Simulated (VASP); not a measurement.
These are rev-vdW-DF2, VASP's PBE PAW potentials (set 64) (plane waves; VASP) values, at one k-mesh and smearing width.

VASP input:

**POSCAR**
```
Mg
1
    1.6001748638    -2.7715846148    -0.0000000000
    1.6001748638     2.7715846148     0.0000000000
    0.0000000000     0.0000000000     5.0967270167
Mg
2
Direct
  0.3333330000   0.6666670000   0.2500000000
  0.6666670000   0.3333330000   0.7500000000
```

### INCAR
```
LCHARG = .FALSE.
AGGAC = 0.0
LREAL = .FALSE.   ! projection in real space or not
NELM = 100   ! most electronic steps
PARAM1 = 0.1234568
NSW = 60   ! most ionic steps
GGA = MK
IBRION = 2
ISMEAR = 1
SIGMA = 0.1   ! width (eV)
PREC = Accurate
ENCUT = 520   ! plane-wave cut-off (eV)
LWAVE = .FALSE.
LASPH = .TRUE.   ! aspherical one-centre terms
ZAB_VDW = -1.8867
ISIF = 3   ! ions, shape and volume
PARAM2 = 0.7114
ALGO = Normal   ! blocked Davidson
SYSTEM = Mg
LUSE_VDW = .TRUE.
EDIFFG = -0.01
EDIFF = 1E-6   ! SCF stop (eV)
```

**KPOINTS**
```
Regular mesh
0
gamma
12 12 7
0 0 0
```

POTCAR, in this order: Mg (PBE.64 set). Program: vasp_std.

Output

OUTCAR:
```
 ion  position               nearest neighbor table
   1  0.333  0.667  0.250-   2 3.15   2 3.15   2 3.15   2 3.15   2 3.15   2 3.15
   2  0.667  0.333  0.750-   1 3.15   1 3.15   1 3.15   1 3.15   1 3.15   1 3.15
  LATTYP: Found a hexagonal cell.
 ALAT       =     3.2003501171
 C/A-ratio  =     1.5925529490
 Subroutine PRICEL returns:
 Original cell was already a primitive cell.
 Subroutine GETGRP returns: Found 24 space group operations
The static configuration has the point symmetry D_3d.
 The point group associated with its full space group is D_6h.
The dynamic configuration has the point symmetry D_3d.
 Subroutine INISYM returns: Found 24 space group operations
 Subroutine IBZKPT returns following result:
 Found     76 irreducible k-points:

 Following reciprocal coordinates:
            Coordinates               Weight
  0.000000  0.000000  0.000000      1.000000
  0.083333 -0.000000  0.000000      6.000000
  0.166667 -0.000000  0.000000      6.000000
  0.250000  0.000000  0.000000      6.000000
  0.333333 -0.000000  0.000000      6.000000
  0.416667 -0.000000  0.000000      6.000000
  0.500000  0.000000  0.000000      3.000000
  0.083333  0.083333  0.000000      6.000000
  0.166667  0.083333  0.000000     12.000000
  0.250000  0.083333  0.000000     12.000000
  0.333333  0.083333  0.000000     12.000000
  0.416667  0.083333  0.000000     12.000000
  0.166667  0.166667  0.000000      6.000000
  0.250000  0.166667  0.000000     12.000000
  0.333333  0.166667  0.000000     12.000000
  0.416667  0.166667  0.000000      6.000000
  0.250000  0.250000  0.000000      6.000000
  0.333333  0.250000  0.000000     12.000000
  0.333333  0.333333  0.000000      2.000000
  0.000000  0.000000  0.142857      2.000000
  0.083333 -0.000000  0.142857     12.000000
  0.166667 -0.000000  0.142857     12.000000
  0.250000  0.000000  0.142857     12.000000
  0.333333 -0.000000  0.142857     12.000000
  0.416667 -0.000000  0.142857     12.000000
  0.500000  0.000000  0.142857      6.000000
  0.083333  0.083333  0.142857     12.000000
  0.166667  0.083333  0.142857     24.000000
  0.250000  0.083333  0.142857     24.000000
  0.333333  0.083333  0.142857     24.000000
  0.416667  0.083333  0.142857     24.000000
  0.166667  0.166667  0.142857     12.000000
  0.250000  0.166667  0.142857     24.000000
  0.333333  0.166667  0.142857     24.000000
  0.416667  0.166667  0.142857     12.000000
  0.250000  0.250000  0.142857     12.000000
  0.333333  0.250000  0.142857     24.000000
  0.333333  0.333333  0.142857      4.000000
  0.000000  0.000000  0.285714      2.000000
  0.083333 -0.000000  0.285714     12.000000
   k-points           NKPTS =     76   k-points in BZ     NKDIM =     76   number of bands    NBANDS=      6
   number of dos      NEDOS =    301   number of ions     NIONS =      2
   total plane-waves  NPLWV =  23040
   dimension x,y,z NGX =    24 NGY =   24 NGZ =   40
   dimension x,y,z NGXF=    48 NGYF=   48 NGZF=   80
   ions per type =               2
   PREC   = accura    normal or accurate (medium, high low for compatibility)
   ISTART =      0    job   : 0-new  1-cont  2-samecut
   ICHARG =      2    charge: 1-file 2-atom 10-const
   ISPIN  =      1    spin polarized calculation?
   LNONCOLLINEAR =      F non collinear calculations
   LSORBIT =      F    spin-orbit coupling
   INIWAV =      1    electr: 0-lowe 1-rand  2-diag
   ENCUT  =  520.0 eV  38.22 Ry    6.18 a.u.   5.95  5.95  9.48*2*pi/ulx,y,z
   NELM   =    100;   NELMIN=  2; NELMDL= -5     # of ELM steps
   EDIFF  = 0.1E-05   stopping-criterion for ELM
   LREAL  =      F    real-space projection
...
```

### OSZICAR
```
       N       E                     dE             d eps       ncg     rms          rms(c)
DAV:   1     0.260470726923E+01    0.26047E+01   -0.12609E+03   912   0.466E+02
DAV:   2    -0.466332764272E+00   -0.30710E+01   -0.28882E+01  1248   0.287E+01
DAV:   3    -0.496431164271E+00   -0.30098E-01   -0.29245E-01  1236   0.348E+00
DAV:   4    -0.496532010319E+00   -0.10085E-03   -0.10082E-03  1326   0.170E-01
DAV:   5    -0.496532259645E+00   -0.24933E-06   -0.24939E-06  1290   0.797E-03    0.902E-01
DAV:   6    -0.501676962088E+00   -0.51447E-02   -0.20417E-03  1122   0.429E-01    0.588E-01
DAV:   7    -0.504607048991E+00   -0.29301E-02   -0.64587E-03   984   0.841E-01    0.371E-02
DAV:   8    -0.504618509128E+00   -0.11460E-04   -0.25946E-05  1374   0.468E-02    0.869E-03
DAV:   9    -0.504620740582E+00   -0.22315E-05   -0.27711E-06  1140   0.180E-02    0.117E-03
DAV:  10    -0.504620847721E+00   -0.10714E-06   -0.89561E-08   690   0.298E-03
   1 F= -.50462085E+00 E0= -.50484128E+00  d E =-.504621E+00
```

**OUTCAR**
```
------------------------ aborting loop because EDIFF is reached ----------------------------------------
  FORCE on cell =-STRESS in cart. coord.  units (eV):
  Direction    XX          YY          ZZ          XY          YZ          ZX
  --------------------------------------------------------------------------------------
  Total        0.0000038      0.0000038      0.0037135      0.0000000      0.0000000      0.0000000
  in kB        0.0001343      0.0001343      0.1316080      0.0000000      0.0000000      0.0000000
  external PRESSURE =       0.0439589 kB  Pullay stress =       0.0000000 kB
  volume of cell :       45.21
      direct lattice vectors                 reciprocal lattice vectors
     1.600174864 -2.771584615  0.000000000     0.312465851 -0.180402214  0.000000000
     1.600174864  2.771584615  0.000000000     0.312465851  0.180402214  0.000000000
     0.000000000  0.000000000  5.096727017     0.000000000  0.000000000  0.196204348
 POSITION                                       TOTAL-FORCE (eV/Angst)
 -----------------------------------------------------------------------------------
      1.60017      0.92386      1.27418         0.000000      0.000000      0.000000
      1.60017     -0.92386      3.82255        -0.000000     -0.000000      0.000000
 -----------------------------------------------------------------------------------
    total drift:                                0.000000     -0.000006      0.000001
  FREE ENERGIE OF THE ION-ELECTRON SYSTEM (eV)
  ---------------------------------------------------
  free  energy   TOTEN  =        -0.5046208477 eV

  energy  without entropy=       -0.5052821594  energy(sigma->0) =       -0.50484128

 reached required accuracy - stopping structural energy minimisation
```
(Selected blocks of OUTCAR.)

The compound is Mg in the hcp structure. It was relaxed first. The start is the result of an earlier pass. The c/a ratio of 1.593 is too low for hcp Mg, whose ratio is close to ideal. This ratio is soft and depends on k-mesh and smearing, and only the 12 × 12 × 7 mesh with 0.1 eV smearing was run here, so it shouldn't be read as the functional's converged value.
